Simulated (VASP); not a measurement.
OSZICAR of a VASP run on TiS₂ (1T layered):

**OSZICAR**
```
       N       E                     dE             d eps       ncg     rms          rms(c)
DAV:   1     0.195586468582E+03    0.19559E+03   -0.11409E+04  1856   0.145E+03
DAV:   2    -0.495925730443E+01   -0.20055E+03   -0.19812E+03  2032   0.379E+02
DAV:   3    -0.248265970310E+02   -0.19867E+02   -0.19468E+02  2920   0.105E+02
DAV:   4    -0.253229206105E+02   -0.49632E+00   -0.49616E+00  2368   0.176E+01
DAV:   5    -0.253408697633E+02   -0.17949E-01   -0.17948E-01  3000   0.290E+00    0.156E+01
DAV:   6    -0.231668150636E+02    0.21741E+01   -0.39025E+01  2472   0.516E+01    0.110E+01
DAV:   7    -0.222776775648E+02    0.88914E+00   -0.19927E+01  2632   0.327E+01    0.603E+00
DAV:   8    -0.220826158355E+02    0.19506E+00   -0.33065E+00  2360   0.147E+01    0.248E+00
DAV:   9    -0.220320914617E+02    0.50524E-01   -0.40267E-01  2408   0.538E+00    0.551E-01
DAV:  10    -0.220319328780E+02    0.15858E-03   -0.17352E-02  2200   0.121E+00    0.316E-01
DAV:  11    -0.220331430794E+02   -0.12102E-02   -0.12339E-02  2816   0.798E-01    0.280E-01
DAV:  12    -0.220319956497E+02    0.11474E-02   -0.58333E-03  2680   0.548E-01    0.745E-02
DAV:  13    -0.220319857051E+02    0.99446E-05   -0.14169E-04  2208   0.957E-02    0.262E-02
DAV:  14    -0.220319761639E+02    0.95413E-05   -0.58159E-05  2872   0.554E-02    0.101E-02
DAV:  15    -0.220319760112E+02    0.15264E-06   -0.13161E-06  1432   0.110E-02
   1 F= -.22031976E+02 E0= -.22032042E+02  d E =-.220320E+02
       N       E                     dE             d eps       ncg     rms          rms(c)
DAV:   1    -0.220331363227E+02   -0.11602E-02   -0.35248E-02  1880   0.234E+00    0.213E-01
DAV:   2    -0.220329159509E+02    0.22037E-03   -0.14347E-02  2392   0.974E-01    0.196E-01
DAV:   3    -0.220323186505E+02    0.59730E-03   -0.51797E-03  2488   0.535E-01    0.712E-02
DAV:   4    -0.220322239141E+02    0.94736E-04   -0.34473E-04  2464   0.168E-01    0.179E-02
DAV:   5    -0.220322243266E+02   -0.41251E-06   -0.27465E-05  2280   0.417E-02    0.154E-02
DAV:   6    -0.220322242279E+02    0.98655E-07   -0.31057E-06  2032   0.136E-02
   2 F= -.22032224E+02 E0= -.22032306E+02  d E =-.248217E-03
```

Which electronic solver shows in the log?

It is blocked Davidson (ALGO = Normal, or the opening steps of other solvers). The INCAR had ALGO = Normal.

Can the final energy be trusted as converged?

The calculation finished and met its thresholds. It stopped with EDIFF = 1E-6, NELM = 100, NSW = 60 and EDIFFG = -0.02 after 2 ionic steps (LDA (Ceperley-Alder, Perdew-Zunger), plane waves, VASP's LDA PAW potentials (set 64)).

The compound is TiS2 in the 1T layered structure. This run relaxes it. Symmetry was kept, so distortions that lower it aren't found. The start is the result of an earlier pass.
